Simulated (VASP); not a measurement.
A cell of Sn (beta) near equilibrium:

```
Sn
1.0
   -2.96312     2.96312     1.61388
    2.96312    -2.96312     1.61388
    2.96312     2.96312    -1.61388
Sn
2
Direct
  0.25000   0.75000   0.50000
  0.00000   0.00000   0.00000
```

Level of theory: PBE GGA, VASP's PBE PAW potentials (set 64) (plane waves; VASP).

```tsv
run	ΔE (meV/atom)	σxx	σyy	σzz	largest shear component, with its sign (GPa)	largest force (eV/Å)
as it is	0.0	0.03	0.03	0.05	0.00	0.000
after one change	1.8	1.21	-1.04	-0.02	0.00	0.054
```
Stress is in GPa, positive when the cell is compressed.

**Question.** Which change was made?
A) atom 1 (Sn) moved by -0.150 Å along z
B) uniaxial strain of -4.0 % along y
C) isotropic strain of -0.5 %
D) atom 2 (Sn) moved by -0.100 Å along z

**Answer.** A, atom 1 (Sn) moved by -0.150 Å along z

The compound is Sn in the beta structure.
